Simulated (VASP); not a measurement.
# Ga2NO2 in VASP: notebook

Runs on Ga2NO2. Level: PBE+D3(BJ). Tasks: single point.

All numbers are computed with VASP 6.6.1; they aren't measurements. Logs are shortened: lines on timing, memory, paths and dates and some standing lists are left out, and cuts for length are marked.

**1. The cell of the first run**

The cell holds a slab with vacuum, 5 atoms: a = 3.083 Å, b = 3.083 Å, c = 19.471 Å, α = 90.00°, β = 90.00°, γ = 120.00°.

**2. Single point, PBE+D3(BJ), collinear spin, ferromagnetic start**

INCAR

```
SYSTEM = Ga2NO2
ALGO = Normal ; DIPOL = 0.5 0.5 0.344
EDIFF = 1E-6 ; ENCUT = 520
GGA = PE ; GGA_COMPAT = .False.
IDIPOL = 3 ; ISIF = 2
ISMEAR = 0 ; ISPIN = 2
IVDW = 12 ; LASPH = .True.
LCHARG = .False. ; LDIPOL = .True.
LORBIT = 11 ; LREAL = .False.
LWAVE = .False. ; MAGMOM = 0 0 0 0 3
NBANDS = 34 ; NELM = 200
NELMDL = -8 ; PREC = Accurate
SIGMA = 0.05
```

KPOINTS

```
k-points
0
Gamma
  9 9 1
  0 0 0
```

POSCAR

```
Ga2NO2
1.0
    3.0831937145      0.0000000000      0.0000000000
   -1.5415968572      2.6701240815      0.0000000000
    0.0000000000      0.0000000000     19.4706664924
Ga O N
2 2 1
Direct
    0.0000000000      0.0000000000      0.3713961303
    0.0000000000      0.0000000000      0.2434090433
    0.3333333333      0.6666666667      0.4093679328
    0.3333333333      0.6666666667      0.2054372408
    0.3333333333      0.6666666667      0.4894228276
```

Potentials or basis: VASP PAW PBE potentials, release 64 (Ga_d, O, N).

Launch:

```console
$ cat potpaw_PBE.64/Ga_d/POTCAR potpaw_PBE.64/O/POTCAR potpaw_PBE.64/N/POTCAR > POTCAR
$ mpirun -np 1 vasp_std > vasp.out
```

OUTCAR:

```text
SYSTEM = Ga2NO2
   EDIFF = 1E-6
   ENCUT = 520
   GGA = PE
   ISIF = 2
   ISMEAR = 0
   ISPIN = 2
   IVDW = 12
   LASPH = .True.
   LORBIT = 11
   LREAL = .False.
   NELM = 200
   NELMDL = -8
   PREC = Accurate
 IVDW          = 12

 ion  position               nearest neighbor table
   1  0.000  0.000  0.371-   3 1.93   3 1.93   3 1.93   2 2.49
   2  0.000  0.000  0.243-   4 1.93   4 1.93   4 1.93   1 2.49
   3  0.333  0.667  0.409-   5 1.56   1 1.93   1 1.93   1 1.93
   4  0.333  0.667  0.205-   2 1.93   2 1.93   2 1.93
   5  0.333  0.667  0.489-   3 1.56

  LATTYP: Found a hexagonal cell.
 ALAT       =     3.0831937145
 C/A-ratio  =     6.3150967131

  Lattice vectors:

 A1 = (   3.0831937145,   0.0000000000,   0.0000000000)
 A2 = (  -1.5415968572,   2.6701240815,   0.0000000000)
 A3 = (   0.0000000000,   0.0000000000,  19.4706664924)

Analysis of symmetry for initial positions (statically):
=====================================================================
 Subroutine PRICEL returns:
 Original cell was already a primitive cell.

 Routine SETGRP: Setting up the symmetry group for a
 hexagonal supercell.

 Subroutine GETGRP returns: Found  6 space group operations
 (whereof  6 operations were pure point group operations)
 out of a pool of 24 trial point group operations.

The static configuration has the point symmetry C_3v.

Analysis of symmetry for dynamics (positions and initial velocities):
=====================================================================
 Subroutine PRICEL returns:
 Original cell was already a primitive cell.

 Routine SETGRP: Setting up the symmetry group for a
 hexagonal supercell.

 Subroutine GETGRP returns: Found  6 space group operations
 (whereof  6 operations were pure point group operations)
 out of a pool of 24 trial point group operations.

The dynamic configuration has the point symmetry C_3v.

Analysis of structural, dynamic, and magnetic symmetry:
=====================================================================
 Subroutine PRICEL returns:
 Original cell was already a primitive cell.

 Routine SETGRP: Setting up the symmetry group for a
 hexagonal supercell.

 Subroutine GETGRP returns: Found  6 space group operations
 (whereof  6 operations were pure point group operations)
 out of a pool of 24 trial point group operations.

The overall configuration has the point symmetry C_3v.

 Subroutine INISYM returns: Found  6 space group operations
 (whereof  6 operations are pure point group operations),
 and found     1 'primitive' translations

----------------------------------------------------------------------------------------

                                     Primitive cell

  volume of cell :     160.2925

  direct lattice vectors                    reciprocal lattice vectors
     3.083193715  0.000000000  0.000000000     0.324339011  0.187257215  0.000000000
    -1.541596857  2.670124082  0.000000000     0.000000000  0.374514431  0.000000000
     0.000000000  0.000000000 19.470666492     0.000000000  0.000000000  0.051359310

  length of vectors
     3.083193715  3.083193714 19.470666492     0.374514431  0.374514431  0.051359310

  position of ions in fractional coordinates (direct lattice)
     0.000000000  0.000000000  0.371396130
     0.000000000  0.000000000  0.243409043
     0.333333333  0.666666667  0.409367933
     0.333333333  0.666666667  0.205437241
     0.333333333  0.666666667  0.489422828

  ion indices of the primitive-cell ions
   primitive index   ion index
                 1           1
                 2           2
                 3           3
                 4           4
                 5           5

----------------------------------------------------------------------------------------

 KPOINTS: k-points

Automatic generation of k-mesh.
 Grid dimensions read from file:
 generate k-points for:    9    9    1

 Generating k-lattice:
[... 28 lines left out ...]
  0.222222  0.222222  0.000000      6.000000
  0.333333  0.222222  0.000000     12.000000
  0.333333  0.333333  0.000000      2.000000
   k-points           NKPTS =     12   k-points in BZ     NKDIM =     12   number of bands    NBANDS=     34
   number of dos      NEDOS =    301   number of ions     NIONS =      5
   total plane-waves  NPLWV =  86400
   dimension x,y,z NGX =    24 NGY =   24 NGZ =  150
   dimension x,y,z NGXF=    48 NGYF=   48 NGZF=  300
   ions per type =               2   2   1
   NGX,Y,Z   is equivalent  to a cutoff of  12.94, 12.94, 12.81 a.u.
   NGXF,Y,Z  is equivalent  to a cutoff of  25.88, 25.88, 25.61 a.u.
 SYSTEM =  Ga2NO2
   PREC   = accura    normal or accurate (medium, high low for compatibility)
   ISTART =      0    job   : 0-new  1-cont  2-samecut
   ICHARG =      2    charge: 1-file 2-atom 10-const
   ISPIN  =      2    spin polarized calculation?
   LNONCOLLINEAR =      F non collinear calculations
   LSORBIT =      F    spin-orbit coupling
   LASPH  =      T    aspherical Exc in radial PAW
   ENCUT  =  520.0 eV  38.22 Ry    6.18 a.u.   5.73  5.73 36.20*2*pi/ulx,y,z
   NELM   =    200;   NELMIN=  2; NELMDL= -8     # of ELM steps
   EDIFF  = 0.1E-05   stopping-criterion for ELM
   LREAL  =      F    real-space projection
   EDIFFG = 0.1E-04   stopping-criterion for IOM
   NSW    =      0    number of steps for IOM
   IBRION =     -1    ionic relax: 0-MD 1-quasi-New 2-CG
   NFREE  =      0    steps in history (QN), initial steepest desc. (CG)
   ISIF   =      2    stress and relaxation
   ISYM   =      2    0-nonsym 1-usesym 2-fastsym
   POTIM  = 0.5000    time-step for ionic-motion
   TEBEG  =    0.0;   TEEND  =   0.0 temperature during run
   PSTRESS=    0.0 pullay stress
   NELECT =      43.0000    total number of electrons
   NUPDOWN=      -1.0000    fix difference up-down
   EMIN   =  10.00;   EMAX   =-10.00  energy-range for DOS
   EFERMI =   0.00;   METHOD = LEGACY
   ISMEAR =     0;   SIGMA  =   0.05  broadening in eV -4-tet -1-fermi 0-gaus
   EFERMI_NEDOS =   21; number of points for ismear=-14 and -15
   IALGO  =     38    algorithm
   IMIX   =      4    mixing-type and parameters
     AMIX     =   0.40;   BMIX     =  1.00
     AMIX_MAG =   1.60;   BMIX_MAG =  1.00
  volume/ion in A,a.u.               =      32.06       216.34
  Fermi-wavevector in a.u.,A,eV,Ry     =   1.055828  1.995226 15.167412  1.114773
  Thomas-Fermi vector in A             =   2.191041
   LORBIT       =     11    0 simple, 1 ext, 2 COOP (PROOUT), +10 PAW based schemes
   GGA     = PE    functional components
   LHFCALC =     F    Hartree Fock is set to
   AEXX    =    0.0000 exact exchange contribution
   IVDW    =    12    specifies the selected vdW correction
   LEPSILON=     F    determine dielectric tensor
   LRPA    =     F    only Hartree local field effects (RPA)
 spin polarized calculation
 Gauss-broadening in eV      SIGMA  =   0.05
  energy-cutoff  :      520.00
  volume of cell :      160.29
 maximum number of plane-waves:      4328
 NGX is ok and might be reduce to    24
   NGX = 11   NGY = 11   NGZ = 73

 dipolmoment           0.000000      0.000000     -0.005735 electrons x Angstroem

 number of electron      42.9999992 magnetization       1.4948748

 dipolmoment           0.000000      0.000000      0.075042 electrons x Angstroem

 Free energy of the ion-electron system (eV)
  ---------------------------------------------------
  ext. energy  EPLUGINS =         0.00000000
  ---------------------------------------------------
  free energy    TOTEN  =       -23.70719805 eV

  energy without entropy =      -23.70492429  energy(sigma->0) =      -23.70606117

 E-fermi :  -1.1708     XC(G=0):  -4.7468

 val. band max:       -1.2324506350   @ k =   0.3333   0.3333   0.0000
 cond. band min:      -1.1375045681   @ k =   0.1111   0.1111   0.0000
 fundamental gap:      0.0949460669
 Fermi energy:        -1.1707563505

 spin component 1

 k-point     1 :       0.0000    0.0000    0.0000
  band No.  band energies     occupation
      1     -25.1954      1.00000
      2     -22.2291      1.00000
      3     -18.1078      1.00000
      4     -18.1078      1.00000
      5     -18.0977      1.00000
      6     -17.7447      1.00000
[... 421 lines left out ...]
     32       9.0675      0.00000
     33      10.1321      0.00000
 Fermi energy:        -1.1707563505

 spin component 2

 k-point     1 :       0.0000    0.0000    0.0000
  band No.  band energies     occupation
      1     -25.0317      1.00000
      2     -22.2072      1.00000
      3     -18.0895      1.00000
      4     -18.0895      1.00000
      5     -17.9990      1.00000
      6     -17.7365      1.00000
[... 421 lines left out ...]
     32       9.3074      0.00000
     33      10.0974      0.00000
 [bands above 33 left out]

------------------------ aborting loop because EDIFF is reached ----------------------------------------

 vacuum level on the upper side and lower side of the slab       (xc-potential included)         0.803        -0.802

 Edisp (eV)   -0.70568

 E8    (eV) :    -0.2894

  FORCE on cell =-STRESS in cart. coord.  units (eV):
  Direction    XX          YY          ZZ          XY          YZ          ZX
  --------------------------------------------------------------------------------------
  -------------------------------------------------------------------------------------
  Total       3.01618     3.01618     1.64298     0.00000    -0.00000     0.00000
  in kB      30.14774    30.14774    16.42211     0.00000    -0.00000     0.00000
  external pressure =       25.57 kB  Pullay stress =        0.00 kB

 VOLUME and BASIS-vectors are now :
 -----------------------------------------------------------------------------
  energy-cutoff  :      520.00
  volume of cell :      160.29
      direct lattice vectors                 reciprocal lattice vectors
     3.083193715  0.000000000  0.000000000     0.324339011  0.187257215  0.000000000
    -1.541596857  2.670124082  0.000000000     0.000000000  0.374514431  0.000000000
     0.000000000  0.000000000 19.470666492     0.000000000  0.000000000  0.051359310

 POSITION                                       TOTAL-FORCE (eV/Angst)
 -----------------------------------------------------------------------------------
      0.00000      0.00000      7.23133        -0.000000     -0.000000     -1.842276
      0.00000      0.00000      4.73934         0.000000     -0.000000     -0.292693
     -0.00000      1.78008      7.97067         0.000000     -0.000000      1.881113
     -0.00000      1.78008      4.00000        -0.000000      0.000000      0.177136
     -0.00000      1.78008      9.52939        -0.000000     -0.000000      0.076721
 -----------------------------------------------------------------------------------
    total drift:                                0.000001     -0.000000      0.001202

  FREE ENERGIE OF THE ION-ELECTRON SYSTEM (eV)
  ---------------------------------------------------
  free  energy   TOTEN  =       -24.4128805307 eV

  energy  without entropy=      -24.4106067659  energy(sigma->0) =      -24.41174365

 vacuum level on the upper side and lower side of the slab         5.152         3.503

 total charge

# of ion       s       p       d       tot
------------------------------------------
    1        0.872   0.737  10.117  11.727
    2        0.810   0.758  10.128  11.696
    3        1.588   3.449   0.000   5.037
    4        1.574   3.433   0.000   5.007
    5        1.374   1.986   0.000   3.360
--------------------------------------------------
tot          6.217  10.364  20.245  36.827

 magnetization (x)

# of ion       s       p       d       tot
------------------------------------------
    1        0.006   0.023   0.006   0.036
    2       -0.001   0.004   0.004   0.007
    3        0.005   0.022   0.000   0.027
    4        0.001   0.011   0.000   0.012
    5        0.024   0.950   0.000   0.974
--------------------------------------------------
tot          0.035   1.010   0.010   1.055
```

Wall time 3.5 min (1 thread of Intel Xeon Platinum 8488C (Sapphire Rapids), shared host); peak memory 0.39 GiB.

What came out:

- Free energy: -24.4129 eV
- Largest force: 1.881 eV/Å
- Net moment: 1.49 μB per cell
- Site moments: Ga +0.04, +0.01; O +0.03, +0.01; N +0.97 μB
- Valence electrons inside the program's atomic spheres: Ga 11.73, 11.70; O 5.04, 5.01; N 3.36
- Dispersion energy per atom: -0.141 eV

Forces in eV/Å, atoms in the order of the input:
```
Ga   0.000  0.000 -1.842
Ga   0.000  0.000 -0.293
O    0.000  0.000  1.881
O    0.000  0.000  0.177
N    0.000  0.000  0.077
```

Levels at points of the mesh, in eV from the Fermi level:
Spin up:
| k point | band 19 | band 20 | band 21 | band 22 | band 23 | band 24 | band 25 | band 26 |
| --- | --- | --- | --- | --- | --- | --- | --- | --- |
| (0.00, 0.00, 0.00) | -4.36 | -4.08 | -1.32 | -0.67 | -0.67 | 1.28 | 2.79 | 4.42 |
Spin down:
```
           k point  band 19  band 20  band 21  band 22  band 23  band 24
(0.00, 0.00, 0.00)    -4.34    -3.92    -1.24     1.36     1.88     1.88
```

**3. Single point, PBE+D3(BJ), collinear spin, ferromagnetic start**

INCAR

```
ALGO = Normal ; DIPOL = 0.5 0.5 0.335
EDIFF = 1E-6 ; ENCUT = 520
GGA = PE ; GGA_COMPAT = F
IDIPOL = 3 ; ISIF = 2
ISMEAR = 0 ; ISPIN = 2
IVDW = 12 ; LASPH = T
LCHARG = F ; LDIPOL = T
LORBIT = 11 ; LREAL = F
LWAVE = F ; MAGMOM = 0 0 0 0 3
NBANDS = 34 ; NELM = 200
NELMDL = -8 ; PREC = Accurate
SIGMA = 0.05
```

KPOINTS

```
k-points
0
Gamma
  9 9 1
```

POSCAR: that of step 2 with these lines changed.

```diff
@@ -12,2 +12,2 @@
     0.3333333333      0.6666666667      0.2054372408
-    0.3333333333      0.6666666667      0.4894228276
+    0.6666666667      1.3333333333      0.4452421987
```

Potentials or basis: VASP PAW PBE potentials, release 64 (Ga_d, O, N).

Launch:

```console
$ cat potpaw_PBE.64/Ga_d/POTCAR potpaw_PBE.64/O/POTCAR potpaw_PBE.64/N/POTCAR > POTCAR
$ mpirun -np 1 vasp_std > vasp.out
```

Wall time 5.5 min (1 thread of Intel Xeon Platinum 8488C (Sapphire Rapids), shared host); peak memory 0.39 GiB.

It converged, with:

```yaml
Free_energy: -22.5314 eV
Largest_force: 1.002 eV/Å
Net_moment: 0.04 μB per cell
Site_moments: Ga +0.00; O +0.01, -0.00; N +0.02 μB
Valence_electrons_inside_the_program's_atomic_spheres: Ga 11.79, 11.70; O 4.97, 5.01; N 3.41
Dispersion_energy_per_atom: -0.142 eV
```

Forces on the atoms (eV/Å):
```
Ga   0.000  0.000 -1.002
Ga   0.000  0.000 -0.065
O    0.000  0.000  0.971
O    0.000  0.000  0.040
N    0.000  0.000  0.055
```

Levels at points of the mesh, in eV from the Fermi level:
Spin up:
```csv
k point,band 17,band 18,band 19,band 20,band 21,band 22,band 23,band 24,band 25,band 26
"(0.00, 0.00, 0.00)",-5.69,-3.84,-3.84,-2.52,-1.81,-0.63,-0.63,0.61,4.43,5.12
```
Spin down:
```
           k point  band 18  band 19  band 20  band 21  band 22  band 23  band 24  band 25
(0.00, 0.00, 0.00)    -3.84    -3.84    -2.51    -1.78    -0.58    -0.58     0.61     4.44
```

Caveat: the moments typed at the start vanished in this run.

(Continued in part 2 of 2.)
